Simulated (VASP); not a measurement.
# TaO2 (R-3m) in VASP: further runs, part 3 of 3

VASP 6.6.1. Earlier steps stand in the parts before.

### Step 4. Single point, LDA+U, collinear spin, zero start

Input file INCAR:

```
PREC     = Accurate       # precision mode
ENCUT    = 520            # plane-wave cutoff, eV
EDIFF    = 1E-7           # SCF threshold, eV
ISMEAR   = 0              # smearing method
SIGMA    = 0.05           # smearing width, eV
LREAL    = False          # projectors in reciprocal space
LASPH    = True           # aspherical terms in the spheres
NELM     = 80             # most SCF steps
ALGO     = Normal         # electronic algorithm
ISIF     = 2              # what is computed and relaxed
LWAVE    = False          # write WAVECAR
LCHARG   = False          # write CHGCAR
ISPIN    = 2              # spin polarisation
MAGMOM   = 0 0 0          # initial moments
LORBIT   = 11             # projections on sites
LMAXMIX  = 4              # l up to which the mixer works
LDAU     = True           # DFT+U
LDAUTYPE = 2            
LDAUL    = 2 -1           # shell
LDAUU    = 8 0            # U, eV
LDAUJ    = 0 0          
LDAUPRINT= 1            
NBANDS   = 22             # bands
```

Input file KPOINTS:

```
Automatic mesh
0
Gamma
  7 7 7
```

Input file POSCAR:

```
TaO2
1.0
    1.5280424400      0.8822157100      4.6198478000
   -1.5280424400      0.8822157100      4.6198478000
    0.0000000000     -1.7644314300      4.6198478000
Ta O
1 2
Direct
    0.0000000000      0.0000000000      0.0000000000
    0.2520000000      0.2520000000      0.2520000000
    0.7480000000      0.7480000000      0.7480000000
```

Potentials or basis: VASP PAW LDA potentials, release 64 (Ta_pv, O).

Command:

```sh
$ cat potpaw_LDA.64/Ta_pv/POTCAR potpaw_LDA.64/O/POTCAR > POTCAR
$ mpirun -np 1 vasp_std > vasp.out
```

OUTCAR:

```text
PREC = Accurate
   ENCUT = 520
   EDIFF = 1E-7
   ISMEAR = 0
   LREAL = False
   LASPH = True
   NELM = 80
   ISIF = 2
   ISPIN = 2
   LORBIT = 11

 ion  position               nearest neighbor table
   1  0.000  0.000  0.000-   3 2.09   3 2.09   2 2.09   2 2.09   3 2.09   2 2.09
   2  0.252  0.252  0.252-   1 2.09   1 2.09   1 2.09
   3  0.748  0.748  0.748-   1 2.09   1 2.09   1 2.09

  LATTYP: Found a trigonal (rhomboedric) cell.
 ALAT       =     4.9453222294
 COS(alpha) =     0.8090535280

  Lattice vectors:

 A1 = (   1.5280424400,   0.8822157100,   4.6198478000)
 A2 = (  -1.5280424400,   0.8822157100,   4.6198478000)
 A3 = (   0.0000000000,  -1.7644314300,   4.6198478000)

Analysis of symmetry for initial positions (statically):
=====================================================================
 Subroutine PRICEL returns:
 Original cell was already a primitive cell.

 Routine SETGRP: Setting up the symmetry group for a
 trigonal (rhombohedral) supercell.

 Subroutine GETGRP returns: Found 12 space group operations
 (whereof 12 operations were pure point group operations)
 out of a pool of 12 trial point group operations.

The static configuration has the point symmetry D_3d.

Analysis of symmetry for dynamics (positions and initial velocities):
=====================================================================
 Subroutine PRICEL returns:
 Original cell was already a primitive cell.

 Routine SETGRP: Setting up the symmetry group for a
 trigonal (rhombohedral) supercell.

 Subroutine GETGRP returns: Found 12 space group operations
 (whereof 12 operations were pure point group operations)
 out of a pool of 12 trial point group operations.

The dynamic configuration has the point symmetry D_3d.

Analysis of structural, dynamic, and magnetic symmetry:
=====================================================================
 Subroutine PRICEL returns:
 Original cell was already a primitive cell.

 Routine SETGRP: Setting up the symmetry group for a
 trigonal (rhombohedral) supercell.

 Subroutine GETGRP returns: Found 12 space group operations
 (whereof 12 operations were pure point group operations)
 out of a pool of 12 trial point group operations.

The overall configuration has the point symmetry D_3d.

 Subroutine INISYM returns: Found 12 space group operations
 (whereof 12 operations are pure point group operations),
 and found     1 'primitive' translations

----------------------------------------------------------------------------------------

                                     Primitive cell

  volume of cell :      37.3671

  direct lattice vectors                    reciprocal lattice vectors
     1.528042440  0.882215710  4.619847800     0.327216043  0.188918270  0.072152449
[... 135 lines left out ...]
  ext. energy  EPLUGINS =         0.00000000
  ---------------------------------------------------
  free energy    TOTEN  =       -30.68053654 eV

  energy without entropy =      -30.67847244  energy(sigma->0) =      -30.67950449

atom =   1  type =  1  l = 2

 onsite density matrix

spin component  1

  0.2042 -0.0000 -0.0000  0.0129  0.0000
 -0.0000  0.2165 -0.0000 -0.0000  0.0129
 -0.0000 -0.0000  0.1543  0.0000 -0.0000
  0.0129 -0.0000  0.0000  0.2165  0.0000
  0.0000  0.0129 -0.0000  0.0000  0.2042

spin component  2

  0.2042 -0.0000 -0.0000  0.0128  0.0000
 -0.0000  0.2165 -0.0000 -0.0000  0.0128
 -0.0000 -0.0000  0.1543  0.0000 -0.0000
  0.0128 -0.0000  0.0000  0.2165  0.0000
  0.0000  0.0128 -0.0000  0.0000  0.2042

 occupancies and eigenvectors

  o =  0.1543  v =  0.0000  0.0000  0.0000  0.0000  0.0000  0.0000  0.0000  1.0000 -0.0000  0.0000      0.0000  0.0000  0.0000  0.0000  0.0000  0.0000  0.0000  0.0000  0.0000  0.0000
  o =  0.1543  v =  0.0000  0.0000  1.0000 -0.0000  0.0000  0.0000  0.0000  0.0000  0.0000  0.0000      0.0000  0.0000  0.0000  0.0000  0.0000  0.0000  0.0000  0.0000  0.0000  0.0000
  o =  0.1961  v =  0.0000 -0.5329 -0.0000 -0.0000  0.8462  0.0000  0.0000  0.0000  0.0000  0.0000      0.0000  0.0000  0.0000  0.0000  0.0000  0.0000  0.0000  0.0000  0.0000  0.0000
  o =  0.1961  v =  0.8462  0.0000 -0.0000 -0.5329 -0.0000  0.0000  0.0000  0.0000  0.0000  0.0000      0.0000  0.0000  0.0000  0.0000  0.0000  0.0000  0.0000  0.0000  0.0000  0.0000
  o =  0.1961  v =  0.0000  0.0000  0.0000  0.0000  0.0000  0.0000  0.5324  0.0000 -0.0000 -0.8465      0.0000  0.0000  0.0000  0.0000  0.0000  0.0000  0.0000  0.0000  0.0000  0.0000
  o =  0.1961  v =  0.0000  0.0000  0.0000  0.0000  0.0000  0.8465 -0.0000 -0.0000 -0.5324  0.0000      0.0000  0.0000  0.0000  0.0000  0.0000  0.0000  0.0000  0.0000  0.0000  0.0000
  o =  0.2246  v = -0.5329 -0.0000  0.0000 -0.8462 -0.0000  0.0000  0.0000  0.0000  0.0000  0.0000      0.0000  0.0000  0.0000  0.0000  0.0000  0.0000  0.0000  0.0000  0.0000  0.0000
  o =  0.2246  v = -0.0000  0.8462 -0.0000 -0.0000  0.5329  0.0000  0.0000  0.0000  0.0000  0.0000      0.0000  0.0000  0.0000  0.0000  0.0000  0.0000  0.0000  0.0000  0.0000  0.0000
  o =  0.2246  v =  0.0000  0.0000  0.0000  0.0000  0.0000 -0.5324  0.0000 -0.0000 -0.8465  0.0000      0.0000  0.0000  0.0000  0.0000  0.0000  0.0000  0.0000  0.0000  0.0000  0.0000
  o =  0.2246  v =  0.0000  0.0000  0.0000  0.0000  0.0000 -0.0000 -0.8465  0.0000 -0.0000 -0.5324      0.0000  0.0000  0.0000  0.0000  0.0000  0.0000  0.0000  0.0000  0.0000  0.0000

 number of electron      23.0000001 magnetization      -0.0001503

 Free energy of the ion-electron system (eV)
  ---------------------------------------------------
  ext. energy  EPLUGINS =         0.00000000
  ---------------------------------------------------
  free energy    TOTEN  =       -24.57455141 eV

  energy without entropy =      -24.57206103  energy(sigma->0) =      -24.57330622

 E-fermi :   5.7993     XC(G=0): -11.5763

 val. band max:        5.7969517217   @ k =  -0.4286   0.4286   0.4286
 cond. band min:       5.8071785800   @ k =   0.4286   0.4286   0.2857
 fundamental gap:      0.0102268583
 Fermi energy:         5.7993482583

 spin component 1

 k-point     1 :       0.0000    0.0000    0.0000
  band No.  band energies     occupation
      1     -32.6443      1.00000
      2     -32.3776      1.00000
      3     -32.3776      1.00000
      4     -15.9093      1.00000
      5     -13.8014      1.00000
      6      -3.0784      1.00000
[... 1193 lines left out ...]
     21      18.3523      0.00000
     22      19.9175      0.00000

 [... further k-points ...]

------------------------ aborting loop because EDIFF is reached ----------------------------------------

  FORCE on cell =-STRESS in cart. coord.  units (eV):
  Direction    XX          YY          ZZ          XY          YZ          ZX
  --------------------------------------------------------------------------------------
  -------------------------------------------------------------------------------------
  Total        1.0505436      1.0505436     -0.8293584     -0.0000000      0.0000000      0.0000000
  in kB       45.0438532     45.0438531    -35.5601592     -0.0000000      0.0000000      0.0000000
  external PRESSURE =      18.1758490 kB  Pullay stress =       0.0000000 kB

 VOLUME and BASIS-vectors are now :
 -----------------------------------------------------------------------------
  energy-cutoff  :      520.00
  volume of cell :       37.37
      direct lattice vectors                 reciprocal lattice vectors
     1.528042440  0.882215710  4.619847800     0.327216043  0.188918270  0.072152449
    -1.528042440  0.882215710  4.619847800    -0.327216043  0.188918270  0.072152449
     0.000000000 -1.764431430  4.619847800     0.000000000 -0.377836541  0.072152449

 POSITION                                       TOTAL-FORCE (eV/Angst)
 -----------------------------------------------------------------------------------
      0.00000      0.00000      0.00000         0.000000     -0.000000      0.000000
      0.00000     -0.00000      3.49260        -0.000000     -0.000000      0.218607
      0.00000     -0.00000     10.36694        -0.000000      0.000000     -0.218607
 -----------------------------------------------------------------------------------
    total drift:                               -0.000000      0.000000     -0.000000

  FREE ENERGIE OF THE ION-ELECTRON SYSTEM (eV)
  ---------------------------------------------------
  free  energy   TOTEN  =       -24.5745514093 eV

  energy  without entropy=      -24.5720610304  energy(sigma->0) =      -24.57330622

 total charge

# of ion       s       p       d       tot
------------------------------------------
    1        0.334   6.288   1.949   8.570
    2        1.561   3.469   0.000   5.030
    3        1.561   3.469   0.000   5.030
--------------------------------------------------
tot          3.455  13.226   1.949  18.629

 magnetization (x)

# of ion       s       p       d       tot
------------------------------------------
    1       -0.000  -0.000  -0.000  -0.000
    2       -0.000  -0.000   0.000  -0.000
    3       -0.000  -0.000   0.000  -0.000
--------------------------------------------------
tot         -0.000  -0.000  -0.000  -0.000
```

It took 92 s on 1 thread of Intel Xeon Platinum 8488C (Sapphire Rapids), shared host; peak memory 0.24 GiB.

Results:

| Item | Value |
| --- | --- |
| Free energy | -24.5746 eV |
| Pressure | 1.8 GPa |
| Largest force | 0.219 eV/Å |
| Band gap on the k mesh | none (metal or under the smearing width) |
| Net moment | 0.00 μB per cell |
| Valence electrons inside the program's atomic spheres | Ta 8.57; O 5.03 |

Forces in eV/Å, atoms in the order of the input:
```
Ta   0.000  0.000  0.000
O    0.000  0.000  0.219
O    0.000  0.000 -0.219
```

Stress tensor (GPa, compression positive):
```
 4.50  0.00  0.00
 0.00  4.50  0.00
 0.00  0.00 -3.56
```

Levels at points of the mesh, in eV from the Fermi level:
Spin up:
```
           k point  band 7  band 8  band 9  band 10  band 11  band 12  band 13  band 14  band 15  band 16
(0.00, 0.00, 0.00)   -7.52   -7.52   -4.64    -4.64    -4.19     0.26     0.26     1.32     2.03     4.97
```
Spin down:
| k point | band 8 | band 9 | band 10 | band 11 | band 12 | band 13 | band 14 | band 15 |
| --- | --- | --- | --- | --- | --- | --- | --- | --- |
| (0.00, 0.00, 0.00) | -7.52 | -4.64 | -4.64 | -4.19 | 0.26 | 0.26 | 1.32 | 2.03 |

Eigenvalues of the final occupation matrices:
```tsv
site	spin	trace	eigenvalues
site 1 d	1	1.00	0.15 0.20 0.20 0.22 0.22
site 1 d	2	1.00	0.15 0.20 0.20 0.22 0.22
```

Spin-orbit coupling is left out, which matters for the levels of Ta.

### Step 5. Single point, LDA+U, collinear spin, random start

Input file INCAR:

```
SYSTEM = TaO2
PREC = Accurate
ENCUT = 520
EDIFF = 1E-6
ISMEAR = 0
SIGMA = 0.05
LREAL = .FALSE.
LASPH = .TRUE.
NELM = 60
ALGO = Normal
ISIF = 2
LWAVE = .FALSE.
LCHARG = .FALSE.
ISPIN = 2
MAGMOM = -0.15 0 0
LORBIT = 11
LMAXMIX = 4
LDAU = .TRUE.
LDAUTYPE = 2
LDAUL = 2 -1
LDAUU = 8 0
LDAUJ = 0 0
LDAUPRINT = 1
GGA = CA
```

Input file KPOINTS:

```
regular mesh
0
G
  7 7 7
  0 0 0
```

POSCAR is that of step 4.

Command:

```sh
$ cat potpaw_LDA.64/Ta_pv/POTCAR potpaw_LDA.64/O/POTCAR > POTCAR
$ mpirun -np 1 vasp_std > vasp.out
```

Run time: 1.8 min. Hardware: 1 thread of Intel Xeon Platinum 8488C (Sapphire Rapids), shared host; peak memory 0.23 GiB.

It converged, with:

```yaml
Free_energy: -24.5746 eV
Pressure: 1.8 GPa
Largest_force: 0.219 eV/Å
Band_gap_on_the_k_mesh: none (metal or under the smearing width)
Net_moment: 0.00 μB per cell
Valence_electrons_inside_the_program's_atomic_spheres: Ta 8.57; O 5.03
```

Forces in eV/Å, atoms in the order of the input:
```
Ta   0.000  0.000  0.000
O    0.000  0.000  0.219
O    0.000  0.000 -0.219
```

Stress tensor (GPa, compression positive):
```
 4.51  0.00  0.00
 0.00  4.51  0.00
 0.00  0.00 -3.57
```

Levels at points of the mesh, in eV from the Fermi level:
Spin up:
```tsv
k point	band 7	band 8	band 9	band 10	band 11	band 12	band 13	band 14	band 15
(0.00, 0.00, 0.00)	-7.52	-7.52	-4.64	-4.64	-4.19	0.26	0.26	1.32	2.03
```
Spin down:
```csv
k point,band 8,band 9,band 10,band 11,band 12,band 13,band 14,band 15
"(0.00, 0.00, 0.00)",-7.52,-4.64,-4.64,-4.19,0.26,0.26,1.32,2.03
```

Eigenvalues of the final occupation matrices:
| site | spin | trace | eigenvalues |
| --- | --- | --- | --- |
| site 1 d | 1 | 1.00 | 0.15 0.20 0.20 0.22 0.22 |
| site 1 d | 2 | 1.00 | 0.15 0.20 0.20 0.22 0.22 |

### Step 6. Single point, LDA+U, collinear spin, ferromagnetic start

Input file INCAR:

```
  ALGO = Fast
  EDIFF = 1E-7
  ENCUT = 520
  ISIF = 2
  ISMEAR = 0
  ISPIN = 2
  LASPH = True
  LCHARG = True
  LDAU = True
  LDAUJ = 0 0
  LDAUL = 2 -1
  LDAUPRINT = 1
  LDAUTYPE = 2
  LDAUU = 8 0
  LELF = True
  LMAXMIX = 4
  LORBIT = 11
  LREAL = False
  LVHAR = True
  LWAVE = False
  MAGMOM = 0.5 0 0
  NBANDS = 22
  NELM = 80
  NUPDOWN = 2
  PREC = Accurate
  SIGMA = 0.05
```

Input file KPOINTS:

```
k-points
0
Gamma
  7 7 7
```

POSCAR is that of step 5.

Potentials or basis: VASP PAW LDA potentials, release 64 (Ta_pv, O).

Command:

```sh
$ cat potpaw_LDA.64/Ta_pv/POTCAR potpaw_LDA.64/O/POTCAR > POTCAR
$ mpirun -np 1 vasp_std > vasp.out
```

It took 2.1 min on 1 thread of Intel Xeon Platinum 8488C (Sapphire Rapids), shared host; peak memory 0.25 GiB.

The run converged. Its results:

```yaml
Free_energy: -22.5121 eV
Pressure: 16.3 GPa
Largest_force: 0.526 eV/Å
Net_moment: 2.00 μB per cell
Site_moments: Ta +1.09; O +0.27 μB
Valence_electrons_inside_the_program's_atomic_spheres: Ta 8.77; O 5.00
```

Forces in eV/Å, atoms in the order of the input:
```
Ta   0.000  0.000  0.000
O    0.000  0.000 -0.526
O    0.000  0.000  0.526
```

Stress tensor (GPa, compression positive):
```
23.28  0.00  0.00
 0.00 23.28  0.00
 0.00  0.00  2.40
```

Eigenvalues of the final occupation matrices:
```csv
site,spin,trace,eigenvalues
site 1 d,1,1.66,0.11 0.20 0.20 0.58 0.58
site 1 d,2,0.58,0.06 0.06 0.06 0.19 0.19
```

Caveat: the moment is held away from its start; the total moment is fixed, so each spin has its own Fermi level. The state reached can hang on the start; a lower one may exist.

### Step 7. Overview

| spin | fixed moment (μB) | gap on the mesh (eV) | pressure (GPa) | moment (μB) | largest force (eV/Å) |
| --- | --- | --- | --- | --- | --- |
| collinear, ferromagnetic start | - | none | 4.6 | 1.00 | 0.66 |
| collinear, zero start | - | none | 1.8 | 0.00 | 0.22 |
| collinear, random start | - | none | 1.8 | 0.00 | 0.22 |
| collinear, ferromagnetic start | 2 | - | 16.3 | 2.00 | 0.53 |

Alike in all rows: task single point; level LDA+U; potentials or basis VASP PAW LDA potentials, release 64 (Ta_pv, O); Ta d U = 8 eV; cell as given; k mesh 7 × 7 × 7; cutoff (eV) 520; smearing gaussian 0.05 eV.

Every run on the cell as given and a fine mesh finds a metal.

Caveats: the moment is held away from its start (some runs); the total moment is fixed, so each spin has its own Fermi level (some runs).

Total energies depend on the potentials used, so only differences within one code and one set of settings carry meaning.
